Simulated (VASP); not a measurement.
## SnSe (space group Cmcm): computed properties

Computed with PBEsol GGA, VASP's PBE PAW potentials (set 64) (plane waves; VASP 6.6.1).

```
Item                                                                                               Result
---------------------------------------------  ----------------------------------------------------------
space group                                                                                     Cmcm (63)
cell                                           a = 4.214 Å, b = 11.531 Å, c = 4.202 Å, α = β = γ = 90.00°
volume per atom                                                                             25.53 Å³/atom
band gap (over mesh and band path)                                                                0.04 eV
smallest direct gap (over mesh and band path)                                                     0.20 eV
Hill bulk modulus                                                                                42.7 GPa
Hill shear modulus                                                                               22.7 GPa
Poisson's ratio                                                                                     0.275
density                                                                                        6.43 g/cm³
optical Γ-point spectrum                                      47i, 7, 24, 43, 69, 108, 110, 140, 165 cm⁻¹
```

```
CELL_PARAMETERS angstrom
      2.10721    -5.76571     0.00000
      2.10721     5.76571     0.00000
      0.00000     0.00000     4.20203
ATOMIC_POSITIONS crystal
  Sn 0.12297 0.87703 0.25000
  Sn 0.87703 0.12297 0.75000
  Se 0.35891 0.64109 0.25000
  Se 0.64109 0.35891 0.75000
```

Unless said otherwise, spin-orbit coupling is left out, though it shifts the bands of the heavy elements here.

The structure comes from a computed database's SnSe entry (Cmcm); how it stands against other phases isn't given here. It was relaxed first, which changed the volume by -7 %. Symmetry was kept, so distortions that lower it aren't found.
